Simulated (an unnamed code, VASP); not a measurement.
# ZrSeS (1T-ZrSSe, 1 layer): VASP beside the unnamed code, part 2 of 2

Wanted: the spread between two codes on one cell, functional and k mesh. Of the first pair: The structure shown is the start of the unnamed-code relaxation below; VASP solves that cell, so the two are compared at the walk's first step.

VASP 6.6.1 and the unnamed code.

So far: The starting structure; the unnamed code: relaxation, PBE; VASP: single point, PBE, start cell, pair 1.

### Step 3. VASP: single point, PBE, start cell, pair 1 (continued)

Level of this step: PBE; plane waves and PAW (Se, Zr_sv, S) (VASP).

Numbers of over 12 decimals in the logs are rounded to 6 here.

From OUTCAR (step 3):

```text
ion  position               nearest neighbor table
   1  0.667  0.333  0.410-   2 2.80   2 2.80   2 2.80
   2  0.000  0.000  0.507-   3 2.64   3 2.64   3 2.64   1 2.80   1 2.80   1 2.80
   3  0.333  0.667  0.590-   2 2.64   2 2.64   2 2.64

  LATTYP: Found a hexagonal cell.
 ALAT       =     3.7400000000
 C/A-ratio  =     4.8936518717

 Subroutine GETGRP returns: Found  6 space group operations
 (whereof  6 operations were pure point group operations)

The static configuration has the point symmetry C_3v.

 Found     19 irreducible k-points:

   k-points           NKPTS =     19   k-points in BZ     NKDIM =     19   number of bands    NBANDS=     18

   dimension x,y,z NGX =    24 NGY =   24 NGZ =  120
   dimension x,y,z NGXF=    48 NGYF=   48 NGZF=  240

   ENCUT  =  400.0 eV  29.40 Ry    5.42 a.u.   6.10  6.10 29.85*2*pi/ulx,y,z

   NELECT =      24.0000    total number of electrons

 k-points in reciprocal lattice and weights: Automatic mesh
   0.00000000  0.00000000  0.00000000       0.007
   0.08333333  0.00000000  0.00000000       0.042
   0.16666667  0.00000000  0.00000000       0.042
   0.25000000  0.00000000  0.00000000       0.042
   0.33333333  0.00000000  0.00000000       0.042
   0.41666667  0.00000000  0.00000000       0.042
   0.50000000  0.00000000  0.00000000       0.021
   0.08333333  0.08333333  0.00000000       0.042
   0.16666667  0.08333333  0.00000000       0.083
[...]
0.33333333  0.25000000  0.00000000       0.083
   0.33333333  0.33333333  0.00000000       0.014

 dipolmoment           0.000000      0.000000      0.006130 electrons x Angstroem

 average (electrostatic) potential at core
       1 -59.7714       2 -87.0118       3 -93.3014

 E-fermi :  -2.1791

 k-point     1 :       0.0000    0.0000    0.0000
  band No.  band energies     occupation
    ...
      8      -4.7724      2.00000
      9      -4.7724      2.00000
     10      -3.7061      2.00000
     11      -2.3306      1.90784
     12      -2.3306      1.90784
     13      -1.1576      0.00000
     14      -1.1576      0.00000
     15      -0.8165      0.00000
     16       1.6772      0.00000
     17       1.6772      0.00000
    ...

 k-point     2 :       0.0833    0.0000    0.0000
  band No.  band energies     occupation
    ...
      8      -4.9841      2.00000
      9      -4.7483      2.00000
     10      -3.5500      2.00000
     11      -2.8423      2.00000
     12      -2.5378      1.99847
     13      -1.1345      0.00000
     14      -0.9273      0.00000
     15      -0.6562      0.00000
     16       1.3914      0.00000
     17       1.6552      0.00000
    ...

 k-point     3 :       0.1667    0.0000    0.0000
  band No.  band energies     occupation
    ...
      8      -5.3402      2.00000
      9      -4.6983      2.00000
     10      -3.8561      2.00000
     11      -3.3031      2.00000
     12      -2.8810      2.00000
     13      -1.2947      0.00000
     14      -0.5220      0.00000
     15      -0.3549      0.00000
     16       1.1073      0.00000
     17       1.6425      0.00000
    ...

  Total       -1.9890027     -1.9890027     -4.3146328     -0.0000000      0.0000000      0.0000000
  in kB      -14.3736626    -14.3736626    -31.1799858     -0.0000000      0.0000000      0.0000000
  external PRESSURE =     -19.9757703 kB  Pullay stress =       0.0000000 kB

  energy-cutoff  :      400.00
  volume of cell :      221.71
      direct lattice vectors                 reciprocal lattice vectors
     3.740000000  0.000000000  0.000000000     0.267379679  0.154371730  0.000000000
    -1.870000000  3.238935000  0.000000000     0.000000000  0.308743460  0.000000000
     0.000000000  0.000000000 18.302258000     0.000000000  0.000000000  0.054638067

 POSITION                                       TOTAL-FORCE (eV/Angst)
 -----------------------------------------------------------------------------------
      1.87000      1.07964      7.50000        -0.000000      0.000000      1.282674
      0.00000      0.00000      9.27468         0.000000     -0.000000      0.026017
     -0.00000      2.15929     10.80226         0.000000     -0.000000     -1.308691
 -----------------------------------------------------------------------------------
    total drift:                               -0.000000     -0.000000      0.000396

  FREE ENERGIE OF THE ION-ELECTRON SYSTEM (eV)
  ---------------------------------------------------
  free  energy   TOTEN  =       -20.3384102769 eV

  energy  without entropy=      -20.3377526017  energy(sigma->0) =      -20.33808144

 vacuum level on the upper side and lower side of the slab         3.458         3.367

 total charge
# of ion       s       p       d       tot
------------------------------------------
    1        1.469   2.333   0.023   3.825
    2        2.160   5.999   1.370   9.529
    3        1.346   2.364   0.000   3.710
--------------------------------------------------
tot          4.975  10.696   1.393  17.064

[... 3 further parts left out ...]
```

### Step 4. Differences

Known differences besides the potentials themselves: the data sets hold 34 valence electrons in the unnamed code (on its default PAW (the set named soft_2) files) and 24 in VASP; the cutoff is 420 eV in the unnamed code and 400 eV in VASP. Total energies have different zeros and are not compared.

Forces (eV/Å; atoms numbered as in POSCAR):

```tsv
atom	unnamed code x, y, z	VASP x, y, z
Se1	0.000, 0.000, 1.295	0.000, 0.000, 1.283
Zr2	0.000, 0.000, 0.022	0.000, 0.000, 0.026
S3	0.000, 0.000, -1.317	0.000, 0.000, -1.309
```

The forces differ by 5.1 meV/Å r.m.s., which is 0.8 % of the r.m.s. force of 0.611 eV/Å (both taken over all components). Where the cell holds vacuum, a pressure given here is an average over it and none of the material.

### Step 5. The unnamed code: relaxation, PBE

This run makes the geometry at which the two programs are then compared.

The structure compared here is the end of the unnamed-code relaxation.

This is the run of step 2 again, met here at its other cell.

### Step 6. VASP: single point, PBE, cell relaxed in part, pair 2

The same cell, functional, mesh and smearing now go to VASP, with its own data sets.

INCAR reads:

```
SYSTEM = ZrSeS
PREC = Accurate
ENCUT = 500
EDIFF = 1E-06
NELM = 120
ISMEAR = -1
SIGMA = 0.05
LREAL = .FALSE.
ALGO = Normal
GGA = PE
NBANDS = 18
LASPH = .TRUE.
LORBIT = 11
LWAVE = .FALSE.
LCHARG = .FALSE.
ISIF = 2
LDIPOL = .TRUE.
IDIPOL = 3
DIPOL = 0.5 0.5 0.502
LVHAR = .TRUE.
GGA_COMPAT = .FALSE.
EFERMI = MIDGAP
NELMDL = -8
```

POSCAR reads:

```
ZrSeS
1.0
    3.7416493004      0.0000000000      0.0000000000
   -1.8708246502      3.2403633462      0.0000000000
    0.0000000000      0.0000000000     18.3022577800
Se Zr S
1 1 1
Direct
    0.6666666667      0.3333333333      0.4172698593
    0.0000000000      0.0000000000      0.5068198217
    0.3333333333      0.6666666667      0.5826609523
```

KPOINTS reads:

```
Automatic mesh
0
Gamma
12 12 1
0 0 0
```

The projector-augmented-wave data sets are Se, Zr_sv and S (PBE family, release 64).

Launch:

```bash
$ mpirun -np 1 vasp_std
```

What it wrote:

```text
[... set-up lines as in an earlier step ...]
 entering main loop
       N       E                     dE             d eps       ncg     rms          rms(c)
DAV:   1     0.181894892204E+03    0.18189E+03   -0.10220E+04   772   0.997E+02
DAV:   2    -0.280082288632E+01   -0.18470E+03   -0.18064E+03   924   0.238E+02
DAV:   3    -0.217382692340E+02   -0.18937E+02   -0.18874E+02  1232   0.706E+01
DAV:   4    -0.224268481787E+02   -0.68858E+00   -0.68732E+00   974   0.119E+01
[...]
DAV:  24    -0.205197683312E+02   -0.12570E-05   -0.38847E-08   646   0.773E-04    0.690E-04
DAV:  25    -0.205197699295E+02   -0.15983E-05   -0.77526E-08   632   0.725E-04    0.966E-05
DAV:  26    -0.205197703403E+02   -0.41080E-06   -0.16865E-08   620   0.334E-04
   1 F= -.20519770E+02 E0= -.20519757E+02  d E =-.270161E-04
```

From OUTCAR (step 6):

```text
  Total       -0.0032406     -0.0032406      0.0143712     -0.0000000      0.0000000     -0.0000000
  in kB       -0.0233979     -0.0233979      0.1037626     -0.0000000      0.0000000     -0.0000000
  external PRESSURE =       0.0189889 kB  Pullay stress =       0.0000000 kB

 POSITION                                       TOTAL-FORCE (eV/Angst)
 -----------------------------------------------------------------------------------
      1.87082      1.08012      7.63698        -0.000000      0.000000     -0.013522
      0.00000      0.00000      9.27595         0.000000      0.000000      0.007174
     -0.00000      2.16024     10.66401         0.000000     -0.000000      0.006348
 -----------------------------------------------------------------------------------
    total drift:                               -0.000000     -0.000000     -0.000132

  FREE ENERGIE OF THE ION-ELECTRON SYSTEM (eV)
  ---------------------------------------------------
  free  energy   TOTEN  =       -20.5197703403 eV

  energy  without entropy=      -20.5197433242  energy(sigma->0) =      -20.51975683

[... 1 part as in an earlier step ...]

[... 2 further parts left out ...]
[key lines of the parts left out:]
E-fermi :  -2.1372
```

### Step 7. Differences

What differs besides the data sets and the points named for the pairs above, as far as they apply: the data sets hold 34 valence electrons in the unnamed code (on its default PAW (the set named soft_2) files) and 24 in VASP; the cutoff is 420 eV in the unnamed code and 500 eV in VASP; the unnamed code's pressure holds a Pulay correction, VASP's none. Total energies have different zeros and are not compared.

Both answers:

```tsv
quantity	unnamed code	VASP	difference
pressure (GPa)	-0.01	0.00	-0.01
gap on the k mesh (eV)	0.737	0.735	+0.002
```

The largest component of a force difference here is 16 meV/Å. A gap on the mesh is an upper bound, since the band edges may lie between its points. Where the cell holds vacuum, a pressure given here is an average over it and none of the material.

### Step 8. Summary of results

| Quantity | Value |
| --- | --- |
| r.m.s. force difference (single point, PBE, start cell, pair 1) | 0.84 % of the r.m.s. force |
| difference in gap on the k mesh (single point, PBE, cell relaxed in part, pair 2) | 0.0022 eV |
| r.m.s. force difference (single point, PBE, cell relaxed in part, pair 2) | 6.5 meV/Å |

**Reading.** The r.m.s. force difference is 6.5 meV/Å (single point, PBE, cell relaxed in part, pair 2), within the 12 meV/Å picked in this series as the mark of a large difference. The data sets hold unlike numbers of valence electrons (34 in the unnamed code and 24 in VASP), so part of the differences may come from the potentials. How closely two codes agree says nothing of how well the functional describes the real material.

[Lines on the potential files, build, host, timing and source positions are cut from VASP's logs without a mark.]

[Logs are printed without paths, hosts, clocks, repeated set-up lines and the standing remarks that a program may print on its own settings, such as how far it seeks lower states.]

[Hosts, paths, dates, database ids (printed as entryN), source tags and the programs' standing remarks are cut or masked in the printed files.]

[VASP runs that did not converge can be left out without a line of their own.]
